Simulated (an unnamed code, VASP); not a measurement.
# PtSe2: VASP beside the unnamed code

Wanted: the spread between two codes on one cell, functional and k mesh. The structure shown is the start of the unnamed-code relaxation below; VASP solves that cell, so the two are compared at the walk's first step.

Main program and level: unnamed code; plane waves, with VASP 6.6.1 beside it; PBE.

### Step 1. Set-up

The cell holds 3 atoms: 1 Pt and 2 Se. Cell: a = 3.636 Å, b = 3.608 Å, c = 30.460 Å, α = 90.0°, β = 90.0°, γ = 120.2°. Vacuum lies along c.

### Step 2. The unnamed code: relaxation, PBE

The unnamed code runs on its PAW soft_1 files.

The two programs are compared at the cell with which this relaxation starts, whose forces are those of its first step.

Input file input.yaml:

```yaml
crystal:
  lattice:
    - [3.6356522759, 0.0, 0.0]
    - [-1.817826138, 3.117081558, 0.0]
    - [0.0, 0.0, 30.46]
  atoms:
    - { symbol: Pt, position: [0.3333333333, 0.6666666667, 0.3282994091] }
    - { symbol: Se, position: [0.6666666667, 0.3333333333, 0.3766691291] }
    - { symbol: Se, position: [0.6666666667, 0.3333333333, 0.279929689] }
  periodic: [true, true, false]
kpoints:
  mp_grid: { grid: [15, 15, 1] }
hamiltonian:
  xc: pbe
  pseudopotentials: { kind: paw, paw: { folder: soft_1 } }
scf:
  occupations: { method: methfessel_paxton, width: 0.2 }
output:
  forces: true
  stress: true
  eigenvalues: true
relax:
  adjacent_minimum: "off"
  f_tol: 0.001
  max_steps: 60
```

Command:

```console
$ dft run input.yaml --threads 4 --pin off --max-ram 16384MiB --backend cpu --events-out ev --progress --plain --runs-dir out
```

Numbers of over 12 decimals in the logs are rounded to 6 here.

Log:

```text
Warning: output.stress: scf.convergence.dr2_threshold = 1e-9 eV (the default of a walk held to its f_tol) is looser than the 3e-10 eV advised for a printed stress (1e-10 eV for each atom of the cell: 3). What an SCF threshold leaves in a stress goes as its square root, and in the free energy as the threshold itself, and one threshold admits the most on a small cell: [figures from the program's tests cut] Every solve  [...]
Engine: dft, aarch64-unknown-linux-gnu
Pseudopotentials: kind: paw
Pseudopotential: Pt, paw, valence charge 18, recommended cutoff 420 eV (normal), soft_1/Pt.paw
Pseudopotential: Se, paw, valence charge 16, recommended cutoff 420 eV (normal), soft_1/Se.paw
Functional definition: PBE
  parameter kappa = 0.804
  parameter beta = 0.066725
  exchange = pbe_x(kappa = kappa, mu = beta*pi^2/3)
  correlation = pbe_c(beta = beta)
Crystal: 3 atoms, lattice volume = 345.192 Å³
Basis set: ecut = 420 eV, 6641 PW (Γ), exchange–correlation on 50×50×432 points (8 copies of the dense FFT grid, shifted against one another)
Bands: 30, of which v1, the nominal top of the filled ones, is band 25 counted from 1 (24 counted from 0)
Symmetry: 4 space group operations
Space group: Amm2 (ITA 38), of the structure as read, at distance tolerance 7.0e-5 Å
k-points: 64 of 225 (time reversal used)
Non-local potential: Pt, projectors of the file, l = 0: 3, l = 1: 2, l = 2: 2, l = 3: 1
Non-local potential: Se, projectors of the file, l = 0: 2, l = 1: 2, l = 2: 3, l = 3: 1
PAW form: soft (Blöchl's): semilocal exchange-correlation on the pseudo side does not see the compensation charge
PAW one-centre angular grid: Pt, 590 points (default); XC on 64 Gauss nodes
PAW one-centre angular grid: Se, 590 points (default); XC on 64 Gauss nodes
Initial density: superposition of atomic densities (neutral atoms: chi_scale 0, normalization atom)
Initial wavefunctions: pseudopotential atomic-orbital guess
Functional: x = pbe(κ = 0.804, μ = 0.219515), c = pbe(β = 0.066725)
SCF iter   1: F=—  HF=-23463.251791 eV  |F-HF|=—  |Δ(HF+E_count)|=         —  Δρ=2.85e-2  dr2=3.06e0  ethr=3.10e-3  ⟨swp⟩=11.8  Hψ=11145  notcnv=0
preconditioner: auto → LDOS  [metal: Δε(μ)=0.020 eV  Ē_g=8.876 eV  σ=0.200 eV  W_gap=0.08  n_scr=18 (ndim 8)  ℏωp=9.4 eV  f_vac=0.779  D(μ)=2.43/eV (n_scr^D=10)  β→1.0]
SCF iter   2: F=—  HF=-23462.791081 eV  |F-HF|=—  |Δ(HF+E_count)|=   4.61e-1  S|Δr|=    0.00e0  Δρ=8.25e-3  dr2=2.84e-1  ethr=3.10e-3  ⟨swp⟩=3.0  Hψ=5044  notcnv=0
SCF iter   3: F=—  HF=-23462.726349 eV  |F-HF|=—  |Δ(HF+E_count)|=   6.47e-2  S|Δr|=    0.00e0  Δρ=3.72e-3  dr2=6.91e-2  ethr=5.68e-4  ⟨swp⟩=3.1  Hψ=4500  notcnv=0
SCF iter   4: F=—  HF=-23462.704785 eV  |F-HF|=—  |Δ(HF+E_count)|=   2.16e-2  S|Δr|=    0.00e0  Δρ=1.24e-3  dr2=5.54e-3  ethr=1.38e-4  ⟨swp⟩=3.9  Hψ=5259  notcnv=0
SCF iter   5: F=—  HF=-23462.703637 eV  |F-HF|=—  |Δ(HF+E_count)|=   1.15e-3  S|Δr|=    0.00e0  Δρ=2.21e-4  dr2=1.71e-4  ethr=1.11e-5  ⟨swp⟩=2.8  Hψ=3620  notcnv=0
SCF iter   6: F=—  HF=-23462.703663 eV  |F-HF|=—  |Δ(HF+E_count)|=   2.66e-5  S|Δr|=    0.00e0  Δρ=5.97e-5  dr2=1.48e-5  ethr=3.42e-7  ⟨swp⟩=3.3  Hψ=3932  notcnv=0
SCF iter   7: F=—  HF=-23462.703760 eV  |F-HF|=—  |Δ(HF+E_count)|=   9.72e-5  S|Δr|=    0.00e0  Δρ=4.85e-6  dr2=6.97e-8  ethr=2.00e-10  ⟨swp⟩=15.0  Hψ=15614  notcnv=0
SCF iter   8: F=-23462.703761 eV  HF=-23462.703761 eV  |F-HF|=1.12e-8  |Δ(HF+E_count)|=   2.34e-7  S|Δr|=    0.00e0  Δρ=8.91e-7  dr2=3.60e-9  ethr=1.39e-10  ⟨swp⟩=5.6  Hψ=9264  notcnv=0
SCF 1 converged in 8 iterations: F = -23462.703761 eV  dr2 = 3.60e-9
  greatest PAW one-centre occupation: 1.000 electrons in one spin orbital (limit 2), on the Pt atom at site 0 (counted from 0), in its partial waves of l = 0
relax step   1: F+E_penalty+E_count = -23462.70376062 eV  Δ(F+E_penalty+E_count) = +0.000e0 eV  max|allowed force component| = 1.193e-1 eV/Å  Δτ_max = 0.0000 Å  (8 SCF iters, dr2 threshold 1.00e-7 eV, accepted)
[...]
relax step   2: F+E_penalty+E_count = -23462.70480910 eV  Δ(F+E_penalty+E_count) = -1.048e-3 eV  max|allowed force component| = 7.689e-2 eV/Å  Δτ_max = 0.0181 Å  (4 SCF iters, dr2 threshold 8.89e-7 eV, accepted)
[...]
relax step   3: F+E_penalty+E_count = -23462.70539433 eV  Δ(F+E_penalty+E_count) = -5.852e-4 eV  max|allowed force component| = 3.771e-2 eV/Å  Δτ_max = 0.0067 Å  (4 SCF iters, dr2 threshold 3.69e-7 eV, accepted)
[...]
relax step   4: F+E_penalty+E_count = -23462.70557419 eV  Δ(F+E_penalty+E_count) = -1.799e-4 eV  max|allowed force component| = 6.870e-4 eV/Å  Δτ_max = 0.0064 Å  (4 SCF iters, dr2 threshold 3.42e-7 eV, accepted)
[...]
relax step   5: F+E_penalty+E_count = -23462.70557420 eV  Δ(F+E_penalty+E_count) = -1.740e-8 eV  max|allowed force component| = 7.756e-4 eV/Å  Δτ_max = 0.0000 Å  (3 SCF iters, accepted)
SCF converged after 3 iterations
Stability not checked: this state was not tested for a lower state beside it, because cold or Methfessel-Paxton smearing, or corrected tetrahedra, fill the levels in a way that the test cannot read (fill_not_monotonic; see scf.lower_state_search)
Free energy (F): -23462.705574 eV
Harris-Foulkes:  -23462.705574 eV  (|F-HF|=6.14e-9)
Internal energy: -23462.707531 eV  (E = F + TS)
E sigma→0 (E₀):  -23462.706063 eV
Entropy (-TS):   0.001957 eV (0.652 meV/atom)
Fermi energy:    -4.722607 eV
Step filling:    the computed levels leave a gap of 0.0464 eV = 0.2 smearing widths at the electron count; against every level under it full and every level over it empty, smearing changes F+E_penalty+E_count by +2.065 meV and its σ→0 estimate by +1.576 meV
--- Per-component energies (eV) ---
  E_band       = -1844.884155
  E_kinetic    = 815.218558
  E_local      = -129834.859573  (includes V_loc(G=0)·N_el)
  E_nonlocal   = -502.858440
  E_hartree    = 64411.670896
  E_xc         = -400.595812
  E_vxc        = -449.534735  (∫ρ·V_xc dr)
  E_paw        = -13745.226424  (= ΣΔE_a)
  E_vpaw       = -696.190611  (= ΣTr[D̂ρ^β])
  E_aug_tail   = 0.000379  (compensation charges beyond the density's cutoff)
  E_ewald      = 55793.942886
  E_smearing   = 0.001957  (= −TS)
  E_closure    = -0.000000  (closes the sum)
  Σ components = -23462.705574   (vs F -23462.705574, Δ=0.00e0)
--- Forces (eV/Å), atoms counted from 1 ---
  atom   1  Pt    -0.00000000     0.00077435     0.00000000
  atom   2  Se     0.00000000    -0.00038904     0.00037981
  atom   3  Se     0.00000000    -0.00038904    -0.00037981
  max |Σ_I F_I| component: 3.73e-6 eV/Å
--- 2D stress c σ (N/m, compression-positive) ---
        0.182455      -0.000000       0.000000
       -0.000000       0.396126       0.000000
        0.000000       0.000000       0.000000
  P = ½ c Tr σ = 0.2893 N/m
--- Band table (eV; the first three rows and the last of 64) ---
  k-point 0: bands = [... 21 lower, -7.2764, -6.3052, -4.1492, -4.1070, -3.9584, -3.8583, -2.0387, -0.4108, ... 1 higher]
  k-point 1: bands = [... 21 lower, -7.3239, -6.2417, -4.3485, -4.1138, -4.0649, -4.0608, -1.7298 (-1.7298°), -0.3311, ... 1 higher]
  k-point 2: bands = [... 21 lower, -7.4675, -6.1274, -4.7474, -4.5982, -4.3389, -3.9524, -1.1261 (-1.1261°), -0.1166, ... 1 higher]
  k-point 63: bands = [... 21 lower, -8.1187, -7.2695, -6.9052, -5.5879, -4.4416, -3.4945, -0.4172, 1.4808, ... 1 higher]
  ° read free of the cell's end (the report's vacuum.weakly_bound_levels)
--- Relaxed structure (5 steps of the walk, 5 accepted, 0 SCFs on fresh bases) ---
  F+E_penalty+E_count = -23462.70557420 eV   max|allowed force component| = 7.756e-4 eV/Å
  cell:  # Å, volume = 345.1917 Å³
    - [3.6356522759, 2.915910052386332e-11, 0.0]
    - [-1.817826137975, 3.117082, 0.0]
    - [0.0, 0.0, 30.46]
  atoms:
    - { symbol: Pt, position: [0.331597, 0.663193, 0.328299] }
    - { symbol: Se, position: [0.667535, 0.335070, 0.377020] }
    - { symbol: Se, position: [0.667535, 0.335070, 0.279579] }
```

Run time: 78 s. Hardware: 4 threads of Arm Neoverse V1, shared host; peak memory 0.98 GiB.

### Step 3. VASP: single point, PBE, start cell, pair 1

The same cell, functional, mesh and smearing now go to VASP, with its own data sets.

Lines of VASP's logs that name or quote its potential files are left out.

Input file INCAR:

```
SYSTEM = PtSe2
PREC = Accurate
ENCUT = 400
EDIFF = 1E-06
NELM = 120
ISMEAR = 1
SIGMA = 0.2
LREAL = .FALSE.
ALGO = Normal
GGA = PE
NBANDS = 17
LASPH = .TRUE.
LORBIT = 11
LWAVE = .FALSE.
LCHARG = .FALSE.
ISIF = 2
LDIPOL = .TRUE.
IDIPOL = 3
DIPOL = 0.5 0.5 0.328
LVHAR = .TRUE.
GGA_COMPAT = .FALSE.
NELMDL = -8
KPAR = 2
```

Input file POSCAR:

```
PtSe2
1.0
    3.6356522759      0.0000000000      0.0000000000
   -1.8178261380      3.1170815580      0.0000000000
    0.0000000000      0.0000000000     30.4600000000
Pt Se
1 2
Direct
    0.3333332737      0.6666665473      0.3282994091
    0.6666666369      0.3333332737      0.3766691399
    0.6666666369      0.3333332737      0.2799296783
```

Input file KPOINTS:

```
Automatic mesh
0
Gamma
15 15 1
0 0 0
```

Potentials, in the order of the species: Pt and Se (PBE family, release 64).

Command:

```console
$ mpirun -np 2 vasp_std
```

Log:

```text
[banner, memory and clock lines left out]
running    2 mpi-ranks, on    1 nodes
 distrk:  each k-point on    1 cores,    2 groups
 distr:  one band on    1 cores,    1 groups

 POSCAR found type information on POSCAR PtSe
 POSCAR found :  2 types and       3 ions
 LDA part: xc-table for (Slater+PW92), standard interpolation
 POSCAR, INCAR and KPOINTS ok, starting setup
 FFT: planning ... GRIDC
 FFT: planning ... GRID_SOFT
 FFT: planning ... GRID
 WAVECAR not read
 entering main loop
       N       E                     dE             d eps       ncg     rms          rms(c)
DAV:   1     0.162345753246E+03    0.16235E+03   -0.59867E+03  2176   0.736E+02
DAV:   2     0.476465400817E+01   -0.15758E+03   -0.14916E+03  3589   0.148E+02
DAV:   3    -0.131814050836E+02   -0.17946E+02   -0.17777E+02  2678   0.647E+01
DAV:   4    -0.135008319692E+02   -0.31943E+00   -0.31750E+00  2872   0.100E+01
DAV:   5    -0.135057951135E+02   -0.49631E-02   -0.49605E-02  2963   0.120E+00
DAV:   6    -0.135059302137E+02   -0.13510E-03   -0.13510E-03  3061   0.185E-01
DAV:   7    -0.135059340521E+02   -0.38384E-05   -0.38383E-05  3179   0.256E-02
DAV:   8    -0.135059341288E+02   -0.76660E-07   -0.76656E-07  2518   0.291E-03    0.129E+01
DAV:   9    -0.131478611118E+02    0.35807E+00   -0.45576E+00  2902   0.161E+01    0.843E+00
DAV:  10    -0.130598807391E+02    0.87980E-01   -0.19751E+00  2680   0.130E+01    0.353E+00
DAV:  11    -0.129296587180E+02    0.13022E+00   -0.38634E-01  2598   0.527E+00    0.396E-01
DAV:  12    -0.129300693885E+02   -0.41067E-03   -0.28008E-02  2816   0.113E+00    0.200E-01
DAV:  13    -0.129300286867E+02    0.40702E-04   -0.94229E-04  2604   0.217E-01    0.113E-01
DAV:  14    -0.129300048162E+02    0.23871E-04   -0.10336E-04  2855   0.674E-02    0.433E-02
DAV:  15    -0.129299982601E+02    0.65561E-05   -0.37243E-05  2863   0.447E-02    0.163E-02
DAV:  16    -0.129300119784E+02   -0.13718E-04   -0.94081E-06  2624   0.170E-02    0.557E-03
DAV:  17    -0.129300261906E+02   -0.14212E-04   -0.21716E-06  2032   0.779E-03    0.380E-03
DAV:  18    -0.129300532383E+02   -0.27048E-04   -0.52289E-06  2237   0.720E-03    0.379E-03
DAV:  19    -0.129300618280E+02   -0.85897E-05   -0.63634E-07  2265   0.392E-03    0.242E-03
DAV:  20    -0.129300753944E+02   -0.13566E-04   -0.10424E-06  1942   0.434E-03    0.164E-03
DAV:  21    -0.129300777507E+02   -0.23563E-05   -0.14260E-07  2357   0.205E-03    0.104E-03
DAV:  22    -0.129300793132E+02   -0.15624E-05   -0.41133E-08  2171   0.107E-03    0.353E-04
DAV:  23    -0.129300808646E+02   -0.15515E-05   -0.52074E-08  2100   0.567E-04    0.207E-04
DAV:  24    -0.129300812863E+02   -0.42169E-06   -0.62303E-09  2306   0.231E-04
   1 F= -.12930081E+02 E0= -.12930562E+02  d E =0.144113E-02
```

Parts of OUTCAR (step 3):

```text
ion  position               nearest neighbor table
   1  0.333  0.667  0.328-   3 2.55   2 2.55   3 2.56   2 2.56   3 2.56   2 2.56
   2  0.667  0.333  0.377-   1 2.55   1 2.56   1 2.56
   3  0.667  0.333  0.280-   1 2.55   1 2.56   1 2.56

  LATTYP: Found a base centered orthorhombic cell.
 ALAT       =     3.6356522759
 B/A-ratio  =     1.7147302995
 C/A-ratio  =     8.3781389661

 Subroutine GETGRP returns: Found  4 space group operations
 (whereof  2 operations were pure point group operations)

The static configuration has the point symmetry C_1h.
 The point group associated with its full space group is C_2v.

 Found     64 irreducible k-points:

   k-points           NKPTS =     64   k-points in BZ     NKDIM =     64   number of bands    NBANDS=     17

   dimension x,y,z NGX =    24 NGY =   24 NGZ =  200
   dimension x,y,z NGXF=    48 NGYF=   48 NGZF=  400

   ENCUT  =  400.0 eV  29.40 Ry    5.42 a.u.   5.93  5.88 49.67*2*pi/ulx,y,z

   NELECT =      22.0000    total number of electrons

 k-points in reciprocal lattice and weights: Automatic mesh
   0.00000000  0.00000000  0.00000000       0.004
   0.06666667 -0.00000000  0.00000000       0.018
   0.13333333 -0.00000000  0.00000000       0.018
   0.20000000 -0.00000000  0.00000000       0.018
   0.26666667 -0.00000000  0.00000000       0.018
   0.33333333  0.00000000  0.00000000       0.018
   0.40000000 -0.00000000  0.00000000       0.018
   0.46666667 -0.00000000  0.00000000       0.018
   0.00000000  0.06666667  0.00000000       0.009
[...]
0.00000000  0.46666667  0.00000000       0.009
   0.06666667  0.46666667  0.00000000       0.009

 dipolmoment           0.000000      0.000000      0.000001 electrons x Angstroem

 average (electrostatic) potential at core
       1 -77.3553       2 -62.0866       3 -62.0866

 E-fermi :  -2.7532

 k-point     1 :       0.0000    0.0000    0.0000
  band No.  band energies     occupation
    ...
      5      -7.6463      2.00000
      6      -7.0640      2.00000
      7      -7.0573      2.00000
      8      -5.3159      2.00000
      9      -4.3072      2.00000
     10      -2.1988     -0.00063
     11      -2.1340     -0.00011
     12      -1.9541     -0.00000
     13      -1.9132     -0.00000
     14      -0.0923     -0.00000
    ...

 k-point     2 :       0.0667   -0.0000    0.0000
  band No.  band energies     occupation
    ...
      5      -7.6132      2.00000
      6      -7.1073      2.00000
      7      -7.0992      2.00000
      8      -5.3661      2.00000
      9      -4.2467      2.00000
     10      -2.3805     -0.02422
     11      -2.2024     -0.00069
     12      -2.1048     -0.00005
     13      -2.0256     -0.00000
     14       0.2194     -0.00000
    ...

 k-point     3 :       0.1333   -0.0000    0.0000
  band No.  band energies     occupation
    ...
      6      -7.2256      2.00000
      7      -7.2101      2.00000
      8      -5.5175      2.00000
      9      -4.1410      2.00000
     10      -2.7694      1.13623
     11      -2.6887      0.48446
     12      -2.3079     -0.00719
     13      -1.9902     -0.00000
     14       0.8334     -0.00000
     15       1.8326      0.00000
    ...

  Total        0.2606197      0.6230806      0.3310203     -0.0000000      0.0000000      0.0000000
  in kB        1.2096434      2.8919741      1.5364019     -0.0000000      0.0000000      0.0000000
  external PRESSURE =       1.8793398 kB  Pullay stress =       0.0000000 kB

  energy-cutoff  :      400.00
  volume of cell :      345.19
      direct lattice vectors                 reciprocal lattice vectors
     3.635652276  0.000000000  0.000000000     0.275053807  0.160406454  0.000000000
    -1.817826138  3.117081558  0.000000000     0.000000000  0.320812908  0.000000000
     0.000000000  0.000000000 30.460000000     0.000000000  0.000000000  0.032829941

 POSITION                                       TOTAL-FORCE (eV/Angst)
 -----------------------------------------------------------------------------------
      0.00000      2.07805     10.00000         0.000000     -0.069488      0.000000
      1.81783      1.03903     11.47334        -0.000000      0.034744      0.121696
      1.81783      1.03903      8.52666        -0.000000      0.034744     -0.121696
 -----------------------------------------------------------------------------------
    total drift:                                0.000000     -0.000015      0.000036

  FREE ENERGIE OF THE ION-ELECTRON SYSTEM (eV)
  ---------------------------------------------------
  free  energy   TOTEN  =       -12.9300812863 eV

  energy  without entropy=      -12.9315224156  energy(sigma->0) =      -12.93056166

 vacuum level on the upper side and lower side of the slab         1.958         1.958

 total charge
# of ion       s       p       d       tot
------------------------------------------
    1        0.631   0.612   8.065   9.307
    2        1.495   2.167   0.059   3.721
    3        1.495   2.167   0.059   3.721
--------------------------------------------------
tot          3.621   4.945   8.183  16.750

[... 3 further parts left out ...]
```

The run ends at a pressure of 0.19 GPa, with forces up to 0.13 eV/Å.

### Step 4. Comparison

Known differences besides the potentials themselves: the unnamed code cuts the interaction across the vacuum, VASP repeats the sheet with a dipole correction (LDIPOL); the data sets hold 50 valence electrons in the unnamed code (on its PAW soft_1 files) and 22 in VASP; the cutoff is 420 eV in the unnamed code and 400 eV in VASP. Total energies have different zeros and are not compared.

Forces (eV/Å; atoms numbered as in POSCAR):

```tsv
atom	unnamed code x, y, z	VASP x, y, z
Pt1	0.000, -0.069, 0.000	0.000, -0.069, 0.000
Se2	0.000, 0.034, 0.119	0.000, 0.035, 0.122
Se3	0.000, 0.034, -0.119	0.000, 0.035, -0.122
```

The forces differ by 1.2 meV/Å r.m.s., which is 1.8 % of the r.m.s. force of 0.064 eV/Å (both taken over all components). Where the cell holds vacuum, a pressure given here is an average over it and none of the material.

### Step 5. The unnamed code: relaxation, PBE

The two programs are compared at the cell with which this relaxation starts, whose forces are those of its first step.

The structure compared here is the start of the unnamed-code relaxation; VASP solves that cell, so the two are compared at the walk's first step.

input.yaml, the sections that differ from step 2:

```yaml
crystal:
  lattice:
    - [3.5265827076, 0.0, 0.0]
    - [-1.7632913538, 3.1485672303, 0.0]
    - [0.0, 0.0, 30.46]
  atoms:
    - { symbol: Pt, position: [0.3367511687, 0.6735023374, 0.3282994091] }
    - { symbol: Se, position: [0.664957749, 0.3299154979, 0.3773649959] }
    - { symbol: Se, position: [0.664957749, 0.3299154979, 0.2792338222] }
  periodic: [true, true, false]
# kpoints, hamiltonian, scf, output, relax: as in step 2
```

Command:

```console
$ dft run input.yaml --threads 4 --pin off --max-ram 16384MiB --backend cpu --events-out ev --progress --plain --runs-dir out
```

Log:

```text
[...]
Crystal: 3 atoms, lattice volume = 338.218 Å³
Basis set: ecut = 420 eV, 6519 PW (Γ), exchange–correlation on 48×50×432 points (8 copies of the dense FFT grid, shifted against one another)
Bands: 30, of which v1, the nominal top of the filled ones, is band 25 counted from 1 (24 counted from 0)
Symmetry: 4 space group operations
[...]
--- Relaxed structure (6 steps of the walk, 6 accepted, 0 SCFs on fresh bases) ---
  F+E_penalty+E_count = -23462.69376454 eV   max|allowed force component| = 5.806e-6 eV/Å
  cell:  # Å, volume = 338.2182 Å³
    - [3.5265827076, 0.0, 0.0]
    - [-1.7632913538, 3.1485672303, 0.0]
    - [0.0, 0.0, 30.46]
  atoms:
    - { symbol: Pt, position: [0.338270, 0.676539, 0.328299] }
    - { symbol: Se, position: [0.664199, 0.328397, 0.377704] }
    - { symbol: Se, position: [0.664199, 0.328397, 0.278895] }
[key lines of the parts left out:]
SCF converged after 4 iterations
Free energy (F): -23462.693765 eV
Fermi energy:    -4.732189 eV
P = ½ c Tr σ = 0.9482 N/m
```

It took 86 s on 4 threads of Arm Neoverse V1, shared host; peak memory 0.99 GiB.

(Part 1 of 2 ends here.)

[Lines on the potential files, build, host, timing and source positions are cut from VASP's logs without a mark.]

[Logs are printed without paths, hosts, clocks, repeated set-up lines and the standing remarks that a program may print on its own settings, such as how far it seeks lower states.]

[Hosts, paths, dates, database ids (printed as entryN), source tags and the programs' standing remarks are cut or masked in the printed files.]

[VASP runs that did not converge can be left out without a line of their own.]
